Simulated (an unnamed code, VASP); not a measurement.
# MoSeS (Janus MoSSe monolayer): VASP beside the unnamed code, part 2 of 3

One calculation is typed for both programs; each brings its own data sets and cutoff. How far apart do they land?

VASP 6.6.1 and the unnamed code.

So far: Starting point; the unnamed code: band structure, PBE with D3(BJ).

### 3. VASP: band structure, PBE with D3(BJ)

Level of this step: PBE with D3(BJ), no spin polarisation; plane waves and PAW (Mo, S, Se) (VASP).

The same cell, functional, mesh and smearing now go to VASP, with its own data sets and cutoff.

Lines of VASP's logs that name or quote its potential files are left out.

INCAR reads:

```
SYSTEM = MoSeS
PREC = Normal
ENCUT = 350
EDIFF = 1E-06
NELM = 120
ISMEAR = 0
SIGMA = 0.03
LREAL = .FALSE.
ALGO = Fast
GGA = PE
IVDW = 12
NBANDS = 15
LASPH = .TRUE.
LORBIT = 11
LWAVE = .FALSE.
LCHARG = .TRUE.
IDIPOL = 3
LDIPOL = .TRUE.
DIPOL = 0.5 0.5 0.5
LVHAR = .TRUE.
LVACPOTAV = .TRUE.
NEDOS = 1500
LELF = .TRUE.
```

POSCAR reads:

```
MoSeS
1.0
    3.2137633505      0.0000000000      0.0000000000
   -1.6068816753      2.7832007033      0.0000000000
    0.0000000000      0.0000000000     22.0000000000
Mo S Se
1 1 1
Direct
    0.3333333333      0.6666666667      0.4973448725
    0.6666666667      0.3333333333      0.4275546304
    0.6666666667      0.3333333333      0.5751004972
```

KPOINTS reads:

```
Automatic mesh
0
Gamma
12 12 1
0 0 0
```

KPOINTS_OPT reads:

```
Line mode
14
Line-mode
Reciprocal
  0.00000000   0.00000000   0.00000000 GAMMA
  0.50000000   0.00000000   0.00000000 M

  0.50000000   0.00000000   0.00000000 M
  0.33333333   0.33333333   0.00000000 K

  0.33333333   0.33333333   0.00000000 K
  0.00000000   0.00000000   0.00000000 GAMMA
```

The projector-augmented-wave data sets are Mo, S and Se (PBE family, release 64).

The run is started by

```sh
$ mpirun -np 4 vasp_std
```

Numbers of over 12 decimals in the logs are rounded to 6 here.

The program printed:

```text
[banner, memory and clock lines left out]
running    4 mpi-ranks, on    1 nodes
 distrk:  each k-point on    4 cores,    1 groups
 distr:  one band on    1 cores,    4 groups

 POSCAR found type information on POSCAR MoS Se
 POSCAR found :  3 types and       3 ions
 LDA part: xc-table for (Slater+PW92), standard interpolation
|                                                                             |
|           W    W    AA    RRRRR   N    N  II  N    N   GGGG   !!!           |
|           W    W   A  A   R    R  NN   N  II  NN   N  G    G  !!!           |
|           W    W  A    A  R    R  N N  N  II  N N  N  G       !!!           |
|           W WW W  AAAAAA  RRRRR   N  N N  II  N  N N  G  GGG   !            |
|           WW  WW  A    A  R   R   N   NN  II  N   NN  G    G                |
|           W    W  A    A  R    R  N    N  II  N    N   GGGG   !!!           |
|                                                                             |
|     The number of bands has been changed from the values supplied in        |
|     The orbitals not found in the WAVECAR file will be initialized with     |
|     random numbers, which is usually adequate. For correlated               |
|     calculations, however, you should redo the groundstate calculation.     |
|     I found NBANDS = 15. Now, NBANDS = 16.                                  |
|                                                                             |

 POSCAR, INCAR and KPOINTS ok, starting setup
 FFT: planning ... GRIDC
 FFT: planning ... GRID_SOFT
 FFT: planning ... GRID
 WAVECAR not read
 entering main loop
       N       E                     dE             d eps       ncg     rms          rms(c)
DAV:   1     0.106052125601E+03    0.10605E+03   -0.50274E+03   608   0.607E+02
DAV:   2    -0.119388262614E+02   -0.11799E+03   -0.10992E+03   960   0.149E+02
DAV:   3    -0.219945743162E+02   -0.10056E+02   -0.99486E+01   808   0.532E+01
DAV:   4    -0.221606991800E+02   -0.16612E+00   -0.16594E+00   776   0.813E+00
DAV:   5    -0.221647805261E+02   -0.40813E-02   -0.40811E-02   848   0.120E+00    0.222E+01
RMM:   6    -0.212017852633E+02    0.96300E+00   -0.33131E+00   696   0.916E+00    0.748E+00
RMM:   7    -0.210072044493E+02    0.19458E+00   -0.93292E-01   682   0.535E+00    0.639E+00
RMM:   8    -0.208572220942E+02    0.14998E+00   -0.52446E-01   704   0.401E+00    0.111E+00
RMM:   9    -0.208487559300E+02    0.84662E-02   -0.59681E-02   760   0.176E+00    0.331E-01
RMM:  10    -0.208463599927E+02    0.23959E-02   -0.95685E-03   725   0.599E-01    0.182E-01
RMM:  11    -0.208457458868E+02    0.61411E-03   -0.21524E-03   765   0.283E-01    0.906E-02
RMM:  12    -0.208457891202E+02   -0.43233E-04   -0.55168E-04   788   0.134E-01    0.392E-02
RMM:  13    -0.208459250099E+02   -0.13589E-03   -0.36875E-04   740   0.965E-02    0.475E-02
RMM:  14    -0.208459785920E+02   -0.53582E-04   -0.64038E-05   781   0.470E-02    0.196E-02
RMM:  15    -0.208462770542E+02   -0.29846E-03   -0.14160E-04   765   0.526E-02    0.187E-02
RMM:  16    -0.208463641873E+02   -0.87133E-04   -0.23511E-05   767   0.275E-02    0.147E-02
RMM:  17    -0.208464334195E+02   -0.69232E-04   -0.75551E-06   723   0.139E-02    0.576E-03
RMM:  18    -0.208464676255E+02   -0.34206E-04   -0.34103E-06   625   0.874E-03    0.293E-03
RMM:  19    -0.208464871660E+02   -0.19541E-04   -0.16729E-06   584   0.605E-03    0.232E-03
RMM:  20    -0.208464912014E+02   -0.40354E-05   -0.41991E-07   543   0.329E-03    0.157E-03
RMM:  21    -0.208464929383E+02   -0.17369E-05   -0.23888E-07   473   0.235E-03    0.527E-04
RMM:  22    -0.208464932132E+02   -0.27491E-06   -0.28734E-08   306   0.120E-03
|                                                                             |
|           W    W    AA    RRRRR   N    N  II  N    N   GGGG   !!!           |
|           W    W   A  A   R    R  NN   N  II  NN   N  G    G  !!!           |
|           W    W  A    A  R    R  N N  N  II  N N  N  G       !!!           |
|           W WW W  AAAAAA  RRRRR   N  N N  II  N  N N  G  GGG   !            |
|           WW  WW  A    A  R   R   N   NN  II  N   NN  G    G                |
|           W    W  A    A  R    R  N    N  II  N    N   GGGG   !!!           |
|                                                                             |
|     Did not find any points to average over, which means that no vacuum     |
|     field-free region was found. Please increase the size of  your cell     |
|     in the dimension of the dipole correction to obtain accurate            |
|     workfunction values.                                                    |
|                                                                             |

   1 F= -.21849487E+02 E0= -.21849487E+02  d E =-.131406E-11
 Start KPOINTS_OPT (optional k-point list driver)
k-point batch [1-19\42]
       N       E                     dE             ncg
DAV:   1    -0.274469105211E+03   -0.64219E+04      616
DAV:   2    -0.238441793980E+04   -0.21099E+04      960
DAV:   3    -0.256506556075E+04   -0.18065E+03      824
DAV:   4    -0.256793020364E+04   -0.28646E+01      728
DAV:   5    -0.256799511304E+04   -0.64909E-01      800
DAV:   6    -0.256799780785E+04   -0.26948E-02      784
DAV:   7    -0.256799790775E+04   -0.99903E-04      832
DAV:   8    -0.256799791191E+04   -0.41547E-05      728
DAV:   9    -0.256799791220E+04   -0.29532E-06      544
[...]
k-point batch [39-42\42]
       N       E                     dE             ncg
DAV:   1     0.691183937876E+04   -0.18964E+03      128
DAV:   2     0.652720459980E+04   -0.38463E+03      200
DAV:   3     0.649088912312E+04   -0.36315E+02      176
DAV:   4     0.648999567040E+04   -0.89345E+00      160
DAV:   5     0.648997465228E+04   -0.21018E-01      144
DAV:   6     0.648997357122E+04   -0.10811E-02      176
DAV:   7     0.648997354039E+04   -0.30834E-04      160
DAV:   8     0.648997353795E+04   -0.24403E-05      152
DAV:   9     0.648997353793E+04   -0.17773E-07       72
```

Parts of OUTCAR (step 3):

```text
ion  position               nearest neighbor table
   1  0.333  0.667  0.497-   2 2.41   2 2.41   2 2.41   3 2.52   3 2.52   3 2.52
   2  0.667  0.333  0.428-   1 2.41   1 2.41   1 2.41
   3  0.667  0.333  0.575-   1 2.52   1 2.52   1 2.52

  LATTYP: Found a hexagonal cell.
 ALAT       =     3.2137633505
 C/A-ratio  =     6.8455569377

 Subroutine GETGRP returns: Found  6 space group operations
 (whereof  6 operations were pure point group operations)

The static configuration has the point symmetry C_3v.

 Found     19 irreducible k-points:

   k-points           NKPTS =     19   k-points in BZ     NKDIM =     19   number of bands    NBANDS=     16

   dimension x,y,z NGX =    16 NGY =   16 NGZ =  108
   dimension x,y,z NGXF=    32 NGYF=   32 NGZF=  216

   ENCUT  =  350.0 eV  25.72 Ry    5.07 a.u.   4.90  4.90 33.56*2*pi/ulx,y,z

   NELECT =      18.0000    total number of electrons

 k-points in reciprocal lattice and weights: Automatic mesh
   0.00000000  0.00000000  0.00000000       0.007
   0.08333333  0.00000000  0.00000000       0.042
   0.16666667  0.00000000  0.00000000       0.042
   0.25000000  0.00000000  0.00000000       0.042
   0.33333333  0.00000000  0.00000000       0.042
   0.41666667  0.00000000  0.00000000       0.042
   0.50000000  0.00000000  0.00000000       0.021
   0.08333333  0.08333333  0.00000000       0.042
   0.16666667  0.08333333  0.00000000       0.083
[...]
0.33333333  0.25000000  0.00000000       0.083
   0.33333333  0.33333333  0.00000000       0.014

 dipolmoment           0.000000      0.000000     -0.037111 electrons x Angstroem

 average (electrostatic) potential at core
       1 -45.9363       2 -93.8346       3 -60.7122

 E-fermi :  -2.4556

 k-point     1 :       0.0000    0.0000    0.0000
  band No.  band energies     occupation
    ...
      5      -4.9999      2.00000
      6      -4.5819      2.00000
      7      -3.7214      2.00000
      8      -3.7214      2.00000
      9      -2.7056      2.00000
     10       0.3231      0.00000
     11       0.3231      0.00000
     12       0.6534      0.00000
     13       0.6534      0.00000
     14       2.1371      0.00000
    ...

 k-point     2 :       0.0833    0.0000    0.0000
  band No.  band energies     occupation
    ...
      5      -4.9178      2.00000
      6      -4.7656      2.00000
      7      -3.8602      2.00000
      8      -3.6638      2.00000
      9      -2.7289      2.00000
     10       0.1341      0.00000
     11       0.2363      0.00000
     12       0.3902      0.00000
     13       0.6039      0.00000
     14       2.3132      0.00000
    ...

 k-point     3 :       0.1667    0.0000    0.0000
  band No.  band energies     occupation
    ...
      5      -5.2790      2.00000
      6      -4.7737      2.00000
      7      -4.0943      2.00000
      8      -3.7346      2.00000
      9      -2.9073      2.00000
     10      -0.4436      0.00000
     11       0.0355      0.00000
     12       0.1357      0.00000
     13       0.8845      0.00000
     14       2.7271      0.00000
    ...

 Edisp (eV)   -1.00299

  Total      -0.01051    -0.01051    -0.06692     0.00000    -0.00000    -0.00000
  in kB      -0.08560    -0.08560    -0.54486     0.00000    -0.00000    -0.00000
  external pressure =       -0.24 kB  Pullay stress =        0.00 kB

  energy-cutoff  :      350.00
  volume of cell :      196.78
      direct lattice vectors                 reciprocal lattice vectors
     3.213763350  0.000000000  0.000000000     0.311161679  0.179649279  0.000000000
    -1.606881675  2.783200703  0.000000000     0.000000000  0.359298558  0.000000000
     0.000000000  0.000000000 22.000000000     0.000000000  0.000000000  0.045454545

 POSITION                                       TOTAL-FORCE (eV/Angst)
 -----------------------------------------------------------------------------------
     -0.00000      1.85547     10.94159        -0.000000      0.000000      0.000768
      1.60688      0.92773      9.40620         0.000000      0.000000     -0.000252
      1.60688      0.92773     12.65221        -0.000000      0.000000     -0.000516
 -----------------------------------------------------------------------------------
    total drift:                                0.000002      0.000003     -0.000309

  FREE ENERGIE OF THE ION-ELECTRON SYSTEM (eV)
  ---------------------------------------------------
  free  energy   TOTEN  =       -21.8494870958 eV

  energy  without entropy=      -21.8494870958  energy(sigma->0) =      -21.84948710

 vacuum level on the upper side and lower side of the slab         2.643         3.393

 total charge
# of ion       s       p       d       tot
------------------------------------------
    1        0.406   0.571   4.408   5.385
    2        1.362   2.331   0.000   3.694
    3        1.481   2.332   0.064   3.876
--------------------------------------------------
tot          3.249   5.234   4.472  12.955

[... 3 further parts left out ...]
```

This run has no spin polarisation, although Mo can carry a moment. The data set Mo keeps the semicore shell frozen, which is cheaper and a little less accurate.

### 4. Side by side

Known differences besides the PAW data sets themselves: the data sets hold 36 valence electrons in the unnamed code (default PAW (the set named soft_2) files) and 18 in VASP; the cutoff is 420 eV in the unnamed code and 350 eV in VASP (PREC = Normal). Total energies have different zeros and are not compared.

Both answers:

```
                     quantity  unnamed  VASP  difference
gap over the path points (eV)   1.684  1.675      +0.008
```

Levels at points of the path, from each program's valence-band top (eV; 4 filled, then empty):

```
k (reciprocal lattice)                                 unnamed                                    VASP
     0.000 0.000 0.000  -2.01 -1.13 -1.13 -0.10 2.89 2.89 3.23  -2.00 -1.14 -1.14 -0.12 2.91 2.91 3.24
     0.038 0.000 0.000  -2.04 -1.17 -1.11 -0.10 2.85 2.92 3.12  -2.03 -1.17 -1.12 -0.12 2.86 2.94 3.13
     0.077 0.000 0.000  -2.16 -1.25 -1.08 -0.12 2.73 2.86 2.97  -2.15 -1.25 -1.08 -0.14 2.75 2.87 2.98
     0.154 0.000 0.000  -2.21 -1.48 -1.12 -0.26 2.22 2.62 2.77  -2.20 -1.49 -1.12 -0.28 2.22 2.62 2.77
     0.192 0.000 0.000  -2.20 -1.51 -1.23 -0.41 2.02 2.61 2.66  -2.19 -1.52 -1.23 -0.43 2.02 2.62 2.66
     0.269 0.000 0.000  -2.42 -1.53 -1.29 -0.78 1.93 2.33 2.98  -2.42 -1.53 -1.29 -0.79 1.92 2.33 2.97
     0.308 0.000 0.000  -2.57 -1.67 -1.13 -0.90 2.01 2.24 3.19  -2.56 -1.67 -1.12 -0.92 1.99 2.23 3.18
     0.346 0.000 0.000  -2.70 -1.78 -0.97 -0.94 2.13 2.19 3.38  -2.70 -1.78 -0.96 -0.95 2.11 2.17 3.39
     0.423 0.000 0.000  -2.89 -1.91 -0.78 -0.75 2.17 2.42 3.66  -2.89 -1.91 -0.79 -0.73 2.14 2.40 3.69
     0.462 0.000 0.000  -2.94 -1.94 -0.69 -0.68 2.19 2.54 3.72  -2.94 -1.94 -0.69 -0.67 2.15 2.51 3.75
```

At this near-relaxed geometry the largest component of a force difference is 11 meV/Å. Among the levels compared (up to four filled and three empty ones at each point), filled levels agree within 20 meV and empty ones within 40 meV.

### 5. The unnamed code: band structure, PBE with D3(BJ), spin-orbit coupling

The same path points are solved in both programs, so levels can be compared one by one.

input.yaml reads:

```yaml
crystal:
  lattice:
    - [3.2137633505, 0.0, 0.0]
    - [-1.6068816753, 2.7832007033, 0.0]
    - [0.0, 0.0, 22.0]
  atoms:
    - { symbol: Mo, position: [0.3333333333, 0.6666666667, 0.4973448725] }
    - { symbol: S, position: [0.6666666667, 0.3333333333, 0.4275546304] }
    - { symbol: Se, position: [0.6666666667, 0.3333333333, 0.5751004972] }
hamiltonian:
  xc: pbe
  pseudopotentials: { kind: paw_fr }
  dispersion: d3bj
magnetization:
  noncollinear: true
  spin_orbit: true
kpoints:
  mp_grid: { grid: [12, 12, 1] }
  band_path:
    path:
      - [0.0, 0.0, 0.0]
      - [0.03846, 0.0, 0.0]
      - [0.07692, 0.0, 0.0]
      - [0.15385, 0.0, 0.0]
      - [0.19231, 0.0, 0.0]
      - [0.26923, 0.0, 0.0]
      - [0.30769, 0.0, 0.0]
      - [0.34615, 0.0, 0.0]
      - [0.42308, 0.0, 0.0]
      - [0.46154, 0.0, 0.0]
      - [0.5, 0.0, 0.0]
      - [0.48718, 0.02564, 0.0]
      - [0.47436, 0.05128, 0.0]
      - [0.44872, 0.10256, 0.0]
      - [0.4359, 0.12821, 0.0]
      - [0.41026, 0.17949, 0.0]
      - [0.39744, 0.20513, 0.0]
      - [0.37179, 0.25641, 0.0]
      - [0.35897, 0.28205, 0.0]
      - [0.34615, 0.30769, 0.0]
      - [0.33333, 0.33333, 0.0]
      - [0.30769, 0.30769, 0.0]
      - [0.25641, 0.25641, 0.0]
      - [0.23077, 0.23077, 0.0]
      - [0.20513, 0.20513, 0.0]
      - [0.15385, 0.15385, 0.0]
      - [0.12821, 0.12821, 0.0]
      - [0.07692, 0.07692, 0.0]
      - [0.05128, 0.05128, 0.0]
      - [0.0, 0.0, 0.0]
    npoints: 1
scf:
  occupations: { method: gaussian, width: 0.03 }
  n_extra_bands: 14
efield:
  axis: 3
  dipole_correction: true
  ramp_width: 0.04
output:
  forces: true
  eigenvalues: true
  write_density: true
  write_potential: true
  elf: true
  volumetric_format: npy
```

The run is started by

```sh
$ dft run input.yaml --threads 4 --pin off --max-ram 9216MiB --backend cpu --events-out ev --progress --plain --runs-dir out
```

The program printed:

```text
[...]
non-collinear run that drives no moment, with spin-orbit: no starting moment large enough to seed its density (crystal.atoms[].spin), no starting occupations that ask for one, no magnetisation constraint and no magnetic field, so the semilocal B_xc is pinned to zero
Crystal: 3 atoms, lattice volume = 196.780 Å³
[...]
k-point 1: bands = [... 32 lower, -1.8390, -1.7576, -0.8766, -0.8516, 1.9248, 1.9614, 2.0587, 2.0643, ... 10 higher]
  k-point 2: bands = [... 32 lower, -1.9323, -1.8294, -1.0587, -1.0345, 1.3913, 1.3993, 1.8402, 1.9042, ... 10 higher]
  k-point 18: bands = [... 32 lower, -2.9223, -2.9002, -0.8259, -0.6586, 0.9309, 0.9443, 2.0547, 2.0676, ... 10 higher]
[key lines of the parts left out:]
SCF converged after 10 iterations
Magnetization: |M| = 0.0000 μB,  M = (+0.0000, +0.0000, +0.0000) μB
Free energy (F): -11331.823327 eV
Fermi energy:    0.136149 eV
Dipole field:    D = 0.035029 V/Å  (p = 0.038094 e·Å, saw-weighted, corrected)
Work function:   Φ+ = 4.3442 eV   Φ− = 5.1149 eV
```

Run time: 36 s. Hardware: 4 threads of Arm Neoverse V1, shared host; peak memory 1.2 GiB; 2.4 min of CPU time.

### 6. VASP: band structure, PBE with D3(BJ), spin-orbit coupling

The same cell, functional, mesh and smearing now go to VASP, with its own data sets and cutoff.

INCAR reads:

```
SYSTEM = MoSeS
PREC = Normal
ENCUT = 350
EDIFF = 1E-06
NELM = 120
ISMEAR = 0
SIGMA = 0.03
LREAL = .FALSE.
ALGO = Fast
GGA = PE
IVDW = 12
LNONCOLLINEAR = .TRUE.
MAGMOM = 0 0 0 0 0 0 0 0 0
NBANDS = 30
GGA_COMPAT = .FALSE.
LASPH = .TRUE.
LSORBIT = .TRUE.
LMAXMIX = 4
LWAVE = .FALSE.
LCHARG = .FALSE.
KPAR = 4
IDIPOL = 3
LDIPOL = .TRUE.
DIPOL = 0.5 0.5 0.5
```

POSCAR is that of step 3.

KPOINTS is that of step 3.

KPOINTS_OPT is that of step 3.

The run is started by

```sh
$ mpirun -np 4 vasp_ncl
```

The program printed:

```text
[banner, memory and clock lines left out]
running    4 mpi-ranks, on    1 nodes
[...]
LDA part: xc-table for (Slater+PW92), standard interpolation
 POSCAR, INCAR and KPOINTS ok, starting setup
[...]
entering main loop
       N       E                     dE             d eps       ncg     rms          rms(c)
DAV:   1     0.115023604522E+03    0.11502E+03   -0.49714E+03  1884   0.650E+02
DAV:   2    -0.802064585390E+01   -0.12304E+03   -0.11655E+03  2852   0.165E+02
DAV:   3    -0.218753423725E+02   -0.13855E+02   -0.13687E+02  2482   0.630E+01
DAV:   4    -0.221901337521E+02   -0.31479E+00   -0.31348E+00  2288   0.113E+01
[...]
RMM:  21    -0.208820506257E+02   -0.60452E-05   -0.31518E-07  1609   0.345E-03    0.130E-03
RMM:  22    -0.208820527547E+02   -0.21290E-05   -0.23519E-07  1537   0.244E-03    0.414E-04
RMM:  23    -0.208820535073E+02   -0.75255E-06   -0.13504E-07  1217   0.173E-03
   1 F= -.21885047E+02 E0= -.21885047E+02  d E =-.620619E-11  mag=    -0.0000     0.0000    -0.0000
 Start KPOINTS_OPT (optional k-point list driver)
k-point batch [1-31\42]
       N       E                     dE             ncg
DAV:   1    -0.815279860375E+02   -0.13234E+05     1884
DAV:   2    -0.382958996940E+04   -0.37481E+04     2826
DAV:   3    -0.423194327653E+04   -0.40235E+03     2468
DAV:   4    -0.424055208450E+04   -0.86088E+01     2258
DAV:   5    -0.424074559739E+04   -0.19351E+00     2374
DAV:   6    -0.424075266963E+04   -0.70722E-02     2394
DAV:   7    -0.424075294870E+04   -0.27907E-03     2458
DAV:   8    -0.424075296206E+04   -0.13359E-04     2296
DAV:   9    -0.424075296251E+04   -0.45057E-06     1552
k-point batch [32-42\42]
       N       E                     dE             ncg
DAV:   1     0.112347996171E+05   -0.23683E+04      676
DAV:   2     0.100552052727E+05   -0.11796E+04     1004
DAV:   3     0.989951810625E+04   -0.15569E+03      852
DAV:   4     0.989516476364E+04   -0.43533E+01      860
DAV:   5     0.989505328091E+04   -0.11148E+00      828
DAV:   6     0.989504906511E+04   -0.42158E-02      882
DAV:   7     0.989504893051E+04   -0.13460E-03      888
DAV:   8     0.989504892456E+04   -0.59483E-05      830
DAV:   9     0.989504892435E+04   -0.21035E-06      554
```

From OUTCAR (step 6):

```text
 Edisp (eV)   -1.00299

  Total      -0.00542    -0.00542    -0.05771     0.00000    -0.00000     0.00000
  in kB      -0.04413    -0.04413    -0.46984     0.00000    -0.00000     0.00000
  external pressure =       -0.19 kB  Pullay stress =        0.00 kB

 POSITION                                       TOTAL-FORCE (eV/Angst)
 -----------------------------------------------------------------------------------
     -0.00000      1.85547     10.94159        -0.000000      0.000000     -0.004206
      1.60688      0.92773      9.40620        -0.000000     -0.000000     -0.000419
      1.60688      0.92773     12.65221         0.000000     -0.000000      0.004625
 -----------------------------------------------------------------------------------
    total drift:                               -0.000000      0.000000     -0.000088

  FREE ENERGIE OF THE ION-ELECTRON SYSTEM (eV)
  ---------------------------------------------------
  free  energy   TOTEN  =       -21.8850473898 eV

  energy  without entropy=      -21.8850473898  energy(sigma->0) =      -21.88504739

[... 1 part as in an earlier step ...]

[... 2 further parts left out ...]
[key lines of the parts left out:]
E-fermi :  -2.3760
```

(Continued in part 3 of 3.)

[Lines on the potential files, build, host, timing and source positions are cut from VASP's logs without a mark.]

[Logs are printed without paths, hosts, clocks, repeated set-up lines and the standing remarks that a program may print on its own settings, such as how far it seeks lower states.]

[Hosts, paths, dates, database ids (printed as entryN), source tags and the programs' standing remarks are cut or masked in the printed files.]
